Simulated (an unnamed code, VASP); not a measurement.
## AgOs (Ag-Os-Os-Ag stack, (111) layers): VASP beside the unnamed code

One calculation is typed for both programs; each brings its own data sets. How far apart do they land? Of the first pair: The structure shown is the start of the unnamed-code relaxation below; VASP solves that cell, so the two are compared at the walk's first step.

Program: the unnamed code. Level of theory: plane waves, with VASP 6.6.1 beside it; PBE. Results are calculated unless marked as measured.

### Step 1. The structure

The cell holds 4 atoms: 2 Ag and 2 Os. Cell: a = 2.709 Å, b = 2.709 Å, c = 37.074 Å, α = 90.0°, β = 90.0°, γ = 120.0°. It derives from AgOs. Vacuum lies along c. The height across the vacuum is the one that the program set for its solve, not the one typed.

### Step 2. The unnamed code: relaxation, PBE

The unnamed code runs on its PAW soft_1 files.

The two programs are compared at the cell with which this relaxation starts, whose forces are those of its first step.

The input, input.yaml:

```yaml
crystal:
  lattice:
    - [2.70946, 0.0, 0.0]
    - [-1.35473, 2.34646, 0.0]
    - [0.0, 0.0, 17.6368]
  atoms:
    - { symbol: Ag, position: [0.0, 0.0, 0.31184794] }
    - { symbol: Os, position: [0.33333333, 0.66666667, 0.43728265] }
    - { symbol: Os, position: [0.66666667, 0.33333333, 0.56271735] }
    - { symbol: Ag, position: [0.0, 0.0, 0.68815206] }
  periodic: [true, true, false]
kpoints:
  mp_grid: { grid: [9, 9, 1] }
hamiltonian:
  xc: pbe
  pseudopotentials: { kind: paw, paw: { folder: soft_1 } }
scf:
  occupations: { method: gaussian, width: 0.1 }
output:
  forces: true
  stress: true
  eigenvalues: true
relax:
  adjacent_minimum: "off"
  f_tol: 0.05
  max_steps: 80
  cell: { stress_2d_tol: 0.02 }
```

Command:

```
> dft run input.yaml --threads 4 --pin off --max-ram 12288MiB --backend cpu --events-out ev --progress --plain --runs-dir out
```

Numbers of over 12 decimals in the logs are rounded to 6 here.

The log of the run:

```text
Warning: crystal.periodic: the lattice vector that does not repeat stood 0.000° off the slab's normal, 17.637 Å along it as the deck builds it. The run solves the slab on a vector along the normal, 37.074 Å long, with every atom where it was (on the deck's vector they left 11.00 Å outside them, and the widest stretch free of ions among them is 2.21 Å). A fractional position that the run reports is one of the run's ce [...]
The last accepted step is kept in <dir> (removed where the run ends without a failure and the disk answers)
crystal.periodic: the lattice vector that does not repeat stood 0.000° off the slab's normal, 17.637 Å along it as the deck builds it. The run solves the slab on a vector along the normal, 37.074 Å long, with every atom where it was (on the deck's vector they left 11.00 Å outside them, and the widest stretch free of ions among them is 2.21 Å). A fractional position that the run reports is one of the run's cell, which [...]
Engine: dft, aarch64-unknown-linux-gnu
Pseudopotentials: kind: paw
Pseudopotential: Ag, paw, valence charge 19, recommended cutoff 420 eV (normal), soft_1/Ag.paw
Pseudopotential: Os, paw, valence charge 16, recommended cutoff 420 eV (normal), soft_1/Os.paw
Functional definition: PBE
  parameter kappa = 0.804
  parameter beta = 0.066725
  exchange = pbe_x(kappa = kappa, mu = beta*pi^2/3)
  correlation = pbe_c(beta = beta)
Crystal: 4 atoms, lattice volume = 235.701 Å³
Basis set: ecut = 420 eV, 4653 PW (Γ), exchange–correlation on 40×40×500 points (8 copies of the dense FFT grid, shifted against one another)
Bands: 42, of which v1, the nominal top of the filled ones, is band 35 counted from 1 (34 counted from 0)
Symmetry: 12 space group operations
Space group: P-3m1 (ITA 164), of the structure as read, at distance tolerance 6.2e-5 Å
k-points: 12 of 81
Non-local potential: Ag, projectors of the file, l = 0: 3, l = 1: 2, l = 2: 2, l = 3: 1
Non-local potential: Os, projectors of the file, l = 0: 3, l = 1: 2, l = 2: 2, l = 3: 1
PAW form: soft (Blöchl's): semilocal exchange-correlation on the pseudo side does not see the compensation charge
PAW one-centre angular grid: Ag, 590 points (default); XC on 64 Gauss nodes
PAW one-centre angular grid: Os, 590 points (default); XC on 64 Gauss nodes
Initial density: superposition of atomic densities (neutral atoms: chi_scale 0, normalization atom)
Initial wavefunctions: pseudopotential atomic-orbital guess
Functional: x = pbe(κ = 0.804, μ = 0.219515), c = pbe(β = 0.066725)
SCF iter   1: F=—  HF=-37953.206321 eV  |F-HF|=—  |Δ(HF+E_count)|=         —  Δρ=5.29e-2  dr2=3.65e1  ethr=3.10e-3  ⟨swp⟩=17.0  Hψ=4127  notcnv=0  defer=1
[...]
SCF iter   9: F=—  HF=-37951.154110 eV  |F-HF|=—  |Δ(HF+E_count)|=   1.17e-9  Δρ=3.53e-8  dr2=2.48e-12  ethr=1.00e-12  ⟨swp⟩=15.1  Hψ=3660  notcnv=0
SCF iter  10: F=-37951.154110 eV  HF=-37951.154110 eV  |F-HF|=1.82e-10  |Δ(HF+E_count)|=  2.33e-10  Δρ=8.59e-9  dr2=2.49e-13  ethr=1.00e-12  ⟨swp⟩=7.0  Hψ=2375  notcnv=0
SCF 7 converged in 10 iterations: F = -37951.154110 eV  dr2 = 2.49e-13
relax step   7: F+E_penalty+E_count = -37951.15410964 eV  Δ(F+E_penalty+E_count) = -2.156e-3 eV  max|allowed force component| = 1.206e-3 eV/Å  Δτ_max = 0.0000 Å  P = -0.038 N/m  Ω = 247.512 Å³  fix = [c, alpha, beta]  reactions: c -0.000 N/m  stress off target by 3.79e-2 N/m on what of the cell is left free  SCF on the basis re-selected at this cell (its energy is not comparable with the rows above)  (10 SCF iters)
[...]
relax step   8: F+E_penalty+E_count = -37951.15411664 eV  Δ(F+E_penalty+E_count) = -7.001e-6 eV  max|allowed force component| = 1.143e-4 eV/Å  Δτ_max = 0.0000 Å  P = +0.000 N/m  Ω = 247.478 Å³  energy of the carried Pulay correction = +5.920e-6 eV  fix = [c, alpha, beta]  reactions: c +0.000 N/m  (4 SCF iters, dr2 threshold 1.30e-9 eV, accepted)
[...]
relax step   9: F+E_penalty+E_count = -37951.15411168 eV  Δ(F+E_penalty+E_count) = +4.965e-6 eV  max|allowed force component| = 1.202e-4 eV/Å  Δτ_max = 0.0000 Å  P = +0.000 N/m  Ω = 247.478 Å³  fix = [c, alpha, beta]  reactions: c +0.000 N/m  stress off target by 8.53e-5 N/m on what of the cell is left free  SCF on the basis re-selected at this cell (its energy is not comparable with the rows above)  (7 SCF iters)
basis re-selected at this cell: Δ(F+E_penalty+E_count) = +4.965e-6 eV, ΔP = +0.000 N/m vs the last step (what re-selecting the basis moved, of the pressure what is left beyond the Pulay correction that the steps carried, after the strain that the cell walked since its last selection, with what the two solves' SCF thresholds leave and, on support functions, any second-order correction that the steps lacked; it is no m [...]
SCF converged after 7 iterations
Free energy (F): -37951.154112 eV
Harris-Foulkes:  -37951.154112 eV  (|F-HF|=1.46e-10)
Internal energy: -37951.136054 eV  (E = F + TS)
E sigma→0 (E₀):  -37951.145083 eV
Entropy (-TS):   -0.018058 eV (-4.515 meV/atom)
Fermi energy:    -4.631300 eV
--- Per-component energies (eV) ---
  E_band       = -2398.835086
  E_kinetic    = 1916.547241
  E_local      = -416034.365901  (includes V_loc(G=0)·N_el)
  E_nonlocal   = 456.711438
  E_hartree    = 206827.406380
  E_xc         = -783.758830
  E_vxc        = -892.238606  (∫ρ·V_xc dr)
  E_paw        = -26005.327302  (= ΣΔE_a)
  E_vpaw       = -1500.303252  (= ΣTr[D̂ρ^β])
  E_aug_tail   = 0.001695  (compensation charges beyond the density's cutoff)
  E_ewald      = 195671.649224
  E_smearing   = -0.018058  (= −TS)
  E_closure    = 0.000000  (closes the sum)
  Σ components = -37951.154112   (vs F -37951.154112, Δ=0.00e0)
--- Forces (eV/Å), atoms counted from 1 ---
  atom   1  Ag     0.00000000     0.00000000     0.00010889
  atom   2  Os    -0.00000000    -0.00000000    -0.00012017
  atom   3  Os    -0.00000000     0.00000000     0.00012017
  atom   4  Ag     0.00000000    -0.00000000    -0.00010889
  max |Σ_I F_I| component: 2.31e-18 eV/Å
--- 2D stress c σ (N/m, compression-positive) ---
        0.000085       0.000000      -0.000000
        0.000000       0.000085      -0.000000
       -0.000000      -0.000000       0.000000
  P = ½ c Tr σ = 0.0001 N/m
--- Band table (eV; the first three rows and the last of 12) ---
  k-point 0: bands = [... 31 lower, -7.4701, -7.2115, -7.2115, -6.7075, -5.5588, -4.8009, -4.8009, -4.4315, ... 3 higher]
  k-point 1: bands = [... 31 lower, -7.3881, -7.2125, -6.9532, -6.7734, -5.4758, -4.8631, -4.8483, -4.3578, ... 3 higher]
  k-point 2: bands = [... 31 lower, -7.4755, -6.8529, -6.7289, -5.9776, -5.8577, -4.5799, -4.2483, -3.1058, ... 3 higher]
  k-point 11: bands = [... 31 lower, -6.9650, -6.5286, -4.3689, -3.6280, -3.6280, 0.2797, 0.2797, 1.1184, ... 3 higher]
--- Relaxed structure (7 steps of the walk, 7 accepted, 2 SCFs on fresh bases) ---
  F+E_penalty+E_count = -37951.15411168 eV   max|allowed force component| = 1.202e-4 eV/Å   (the final SCF, on the basis selected at the relaxed cell)
  cell:  # Å, volume = 247.4780 Å³
    - [2.776327, 0.0, 0]
    - [-1.388163, 2.404370, 0]
    - [0, 0, 37.073601007232]
  atoms:
    - { symbol: Ag, position: [-9.309121655611796e-18, -2.6597490444605185e-18, 0.143805] }
    - { symbol: Os, position: [0.333333, 0.666667, 0.210698] }
    - { symbol: Os, position: [0.666667, 0.333333, 0.265026] }
    - { symbol: Ag, position: [9.309121655611796e-18, 2.6597490444605193e-18, 0.331919] }
```

Wall time 30 s (4 threads of Arm Neoverse V1, shared host); peak memory 0.65 GiB.

The column dr2 measures how far the density is from self-consistency, as an energy; F and HF (Harris–Foulkes) agree once it is small.

### Step 3. VASP: single point, PBE, start cell, pair 1

The same cell, functional, mesh and smearing now go to VASP, with its own data sets.

Lines of VASP's logs that name or quote its potential files are left out.

The input, INCAR:

```
SYSTEM = AgOs
PREC = Accurate
ENCUT = 520
EDIFF = 1E-06
NELM = 120
ISMEAR = 0
SIGMA = 0.1
LREAL = .FALSE.
ALGO = Normal
GGA = PE
NBANDS = 25
LASPH = .TRUE.
LORBIT = 11
LWAVE = .FALSE.
LCHARG = .FALSE.
ISIF = 2
LDIPOL = .TRUE.
IDIPOL = 3
DIPOL = 0.5 0.5 0.238
LVHAR = .TRUE.
GGA_COMPAT = .FALSE.
NELMDL = -8
KPAR = 2
```

The input, POSCAR:

```
AgOs
1.0
    2.7094590000      0.0000000000      0.0000000000
   -1.3547300000      2.3464610000      0.0000000000
    0.0000000000      0.0000000000     37.0736010000
Ag Os
2 2
Direct
    0.0000000000      0.0000000000      0.1483535414
    0.0000000000      0.0000000000      0.3273704111
    0.3333333853      0.6666665246      0.2080258403
    0.6666669837      0.3333334754      0.2676981122
```

The input, KPOINTS:

```
Automatic mesh
0
Gamma
9 9 1
0 0 0
```

The projector-augmented-wave data sets are Ag and Os (PBE family, release 64).

Command:

```
> mpirun -np 2 vasp_std
```

The log of the run:

```text
[banner, memory and clock lines left out]
running    2 mpi-ranks, on    1 nodes
 distrk:  each k-point on    1 cores,    2 groups
 distr:  one band on    1 cores,    1 groups

 POSCAR found type information on POSCAR AgOs
 POSCAR found :  2 types and       4 ions
 LDA part: xc-table for (Slater+PW92), standard interpolation
 POSCAR, INCAR and KPOINTS ok, starting setup
 FFT: planning ... GRIDC
 FFT: planning ... GRID_SOFT
 FFT: planning ... GRID
 WAVECAR not read
 entering main loop
       N       E                     dE             d eps       ncg     rms          rms(c)
DAV:   1     0.262672060503E+03    0.26267E+03   -0.15586E+04   600   0.122E+03
DAV:   2    -0.103257647559E+02   -0.27300E+03   -0.25918E+03   765   0.311E+02
DAV:   3    -0.270864462186E+02   -0.16761E+02   -0.16342E+02   790   0.770E+01
DAV:   4    -0.274261744285E+02   -0.33973E+00   -0.33346E+00   684   0.125E+01
DAV:   5    -0.274357125107E+02   -0.95381E-02   -0.91034E-02   804   0.151E+00
DAV:   6    -0.274359647167E+02   -0.25221E-03   -0.24958E-03   725   0.214E-01
DAV:   7    -0.274359731841E+02   -0.84674E-05   -0.84628E-05   811   0.379E-02
DAV:   8    -0.274359734739E+02   -0.28983E-06   -0.28964E-06   669   0.633E-03    0.245E+01
DAV:   9    -0.258817150516E+02    0.15543E+01   -0.58484E+00   708   0.269E+01    0.146E+01
DAV:  10    -0.270335431099E+02   -0.11518E+01   -0.17017E+01   839   0.352E+01    0.559E+00
DAV:  11    -0.254410663385E+02    0.15925E+01   -0.10437E+01   835   0.375E+01    0.292E+00
DAV:  12    -0.253750443966E+02    0.66022E-01   -0.85231E-01   634   0.711E+00    0.167E+00
DAV:  13    -0.253443141131E+02    0.30730E-01   -0.13898E-01   768   0.340E+00    0.441E-01
DAV:  14    -0.253455957014E+02   -0.12816E-02   -0.23578E-02   659   0.124E+00    0.385E-01
[...]
DAV:  21    -0.253454101378E+02   -0.14809E-04   -0.31251E-06   526   0.195E-02    0.193E-02
DAV:  22    -0.253454291050E+02   -0.18967E-04   -0.10529E-05   679   0.281E-02    0.101E-02
DAV:  23    -0.253454351044E+02   -0.59994E-05   -0.16999E-06   487   0.136E-02    0.629E-03
DAV:  24    -0.253454444029E+02   -0.92985E-05   -0.98847E-07   418   0.632E-03    0.240E-03
DAV:  25    -0.253454488428E+02   -0.44399E-05   -0.33062E-07   462   0.260E-03    0.149E-03
DAV:  26    -0.253454510244E+02   -0.21816E-05   -0.11746E-07   389   0.315E-03    0.925E-04
DAV:  27    -0.253454526350E+02   -0.16106E-05   -0.48348E-08   425   0.836E-04    0.118E-03
DAV:  28    -0.253454531429E+02   -0.50790E-06   -0.12424E-08   332   0.718E-04
   1 F= -.25345453E+02 E0= -.25336469E+02  d E =-.179685E-01
```

Parts of OUTCAR (step 3):

```text
ion  position               nearest neighbor table
   1  0.000  0.000  0.148-   3 2.71   3 2.71   3 2.71
   2  0.000  0.000  0.327-   4 2.71   4 2.71   4 2.71
   3  0.333  0.667  0.208-   4 2.71   4 2.71   4 2.71   1 2.71   1 2.71   1 2.71
   4  0.667  0.333  0.268-   3 2.71   3 2.71   3 2.71   2 2.71   2 2.71   2 2.71

  LATTYP: Found a hexagonal cell.
 ALAT       =     2.7094590000
 C/A-ratio  =    13.6830271283

 Subroutine GETGRP returns: Found 12 space group operations
 (whereof  6 operations were pure point group operations)

The static configuration has the point symmetry C_3v.
 The point group associated with its full space group is D_3d.

 Found     12 irreducible k-points:

   k-points           NKPTS =     12   k-points in BZ     NKDIM =     12   number of bands    NBANDS=     25

   dimension x,y,z NGX =    20 NGY =   20 NGZ =  280
   dimension x,y,z NGXF=    40 NGYF=   40 NGZF=  560

   ENCUT  =  520.0 eV  38.22 Ry    6.18 a.u.   5.04  5.04 68.93*2*pi/ulx,y,z

   NELECT =      38.0000    total number of electrons

 k-points in reciprocal lattice and weights: Automatic mesh
   0.00000000  0.00000000  0.00000000       0.012
   0.11111111  0.00000000  0.00000000       0.074
   0.22222222  0.00000000  0.00000000       0.074
   0.33333333  0.00000000  0.00000000       0.074
   0.44444444  0.00000000  0.00000000       0.074
   0.11111111  0.11111111  0.00000000       0.074
   0.22222222  0.11111111  0.00000000       0.148
   0.33333333  0.11111111  0.00000000       0.148
   0.44444444  0.11111111  0.00000000       0.074
   0.22222222  0.22222222  0.00000000       0.074
   0.33333333  0.22222222  0.00000000       0.148
   0.33333333  0.33333333  0.00000000       0.025

 dipolmoment           0.000000      0.000000     -0.000000 electrons x Angstroem

 average (electrostatic) potential at core
       1 -80.5099       2 -80.5099       3 -53.6406       4 -53.6406

 E-fermi :  -1.1559

 k-point     1 :       0.0000    0.0000    0.0000
  band No.  band energies     occupation
    ...
     16      -3.6180      2.00000
     17      -3.6179      2.00000
     18      -3.2810      2.00000
     19      -3.2810      2.00000
     20      -1.9677      2.00000
     21      -1.0634      0.19060
     22      -1.0634      0.19060
     23      -1.0249      0.06388
     24       0.3142      0.00000
     25       0.3142      0.00000

 k-point     2 :       0.1111    0.0000    0.0000
  band No.  band energies     occupation
    ...
     18      -3.2664      2.00000
     19      -2.9476      2.00000
     20      -1.9352      2.00000
     21      -1.3818      1.99860
     22      -1.1979      1.44768
     23      -0.5701      0.00000
     24       0.3454      0.00000
     25       1.5340      0.00000

 k-point     3 :       0.2222    0.0000    0.0000
  band No.  band energies     occupation
    ...
     16      -4.2206      2.00000
     17      -3.3053      2.00000
     18      -2.5000      2.00000
     19      -2.2729      2.00000
     20      -1.9640      2.00000
     21      -1.1028      0.45247
     22      -0.7648      0.00000
     23       0.3600      0.00000
     24       0.7456      0.00000
     25       3.2240      0.00000

  Total        6.3830811      6.3830848      5.2295912     -0.0000014     -0.0000000      0.0000000
  in kB       43.3890607     43.3890857     35.5482011     -0.0000092     -0.0000000      0.0000000
  external PRESSURE =      40.7754492 kB  Pullay stress =       0.0000000 kB

  energy-cutoff  :      520.00
  volume of cell :      235.70
      direct lattice vectors                 reciprocal lattice vectors
     2.709459000  0.000000000  0.000000000     0.369077369  0.213086936  0.000000000
    -1.354730000  2.346461000  0.000000000     0.000000000  0.426173714  0.000000000
     0.000000000  0.000000000 37.073601000     0.000000000  0.000000000  0.026973371

 POSITION                                       TOTAL-FORCE (eV/Angst)
 -----------------------------------------------------------------------------------
      0.00000      0.00000      5.50000         0.000000     -0.000000     -1.841031
      0.00000      0.00000     12.13680        -0.000000      0.000000      1.841031
     -0.00000      1.56431      7.71227         0.000000      0.000000      3.137748
      1.35473      0.78215      9.92453        -0.000000     -0.000000     -3.137748
 -----------------------------------------------------------------------------------
    total drift:                               -0.000045      0.000000      0.000087

  FREE ENERGIE OF THE ION-ELECTRON SYSTEM (eV)
  ---------------------------------------------------
  free  energy   TOTEN  =       -25.3454531429 eV

  energy  without entropy=      -25.3274846195  energy(sigma->0) =      -25.33646888

 vacuum level on the upper side and lower side of the slab         3.578         3.578

 total charge
# of ion       s       p       d       tot
------------------------------------------
    1        0.501   0.400   9.159  10.061
    2        0.501   0.400   9.159  10.061
    3        0.649   0.710   6.002   7.361
    4        0.649   0.710   6.002   7.361
--------------------------------------------------
tot          2.300   2.221  30.323  34.844

[... 3 further parts left out ...]
```

The run ends at a pressure of 4.08 GPa, with forces up to 3.1 eV/Å.

### Step 4. Side by side

Known differences besides the potentials themselves: the unnamed code cuts the interaction across the vacuum, VASP repeats the sheet with a dipole correction (LDIPOL); the data sets hold 70 valence electrons in the unnamed code (on its PAW soft_1 files) and 38 in VASP; the cutoff is 420 eV in the unnamed code and 520 eV in VASP. Total energies have different zeros and are not compared.

Forces (eV/Å; atoms numbered as in POSCAR):

| atom | unnamed code x, y, z | VASP x, y, z |
| --- | --- | --- |
| Ag1 | 0.000, 0.000, -1.850 | 0.000, 0.000, -1.841 |
| Ag2 | 0.000, 0.000, 1.850 | 0.000, 0.000, 1.841 |
| Os3 | 0.000, 0.000, 3.144 | 0.000, 0.000, 3.138 |
| Os4 | 0.000, 0.000, -3.144 | 0.000, 0.000, -3.138 |

The forces differ by 4.6 meV/Å r.m.s., which is 0.3 % of the r.m.s. force of 1.485 eV/Å (both taken over all components). Where the cell holds vacuum, a pressure given here is an average over it and none of the material.

### Step 5. The unnamed code: relaxation, PBE

This run makes the geometry at which the two programs are then compared.

The structure compared here is the end of the unnamed-code relaxation.

This is the run of step 2 again, met here at its other cell.

(Part 1 of 2 ends here.)

[Lines on the potential files, build, host, timing and source positions are cut from VASP's logs without a mark.]

[Logs are printed without paths, hosts, clocks, repeated set-up lines and the standing remarks that a program may print on its own settings, such as how far it seeks lower states.]

[Hosts, paths, dates, database ids (printed as entryN), source tags and the programs' standing remarks are cut or masked in the printed files.]

[VASP runs that did not converge can be left out without a line of their own.]
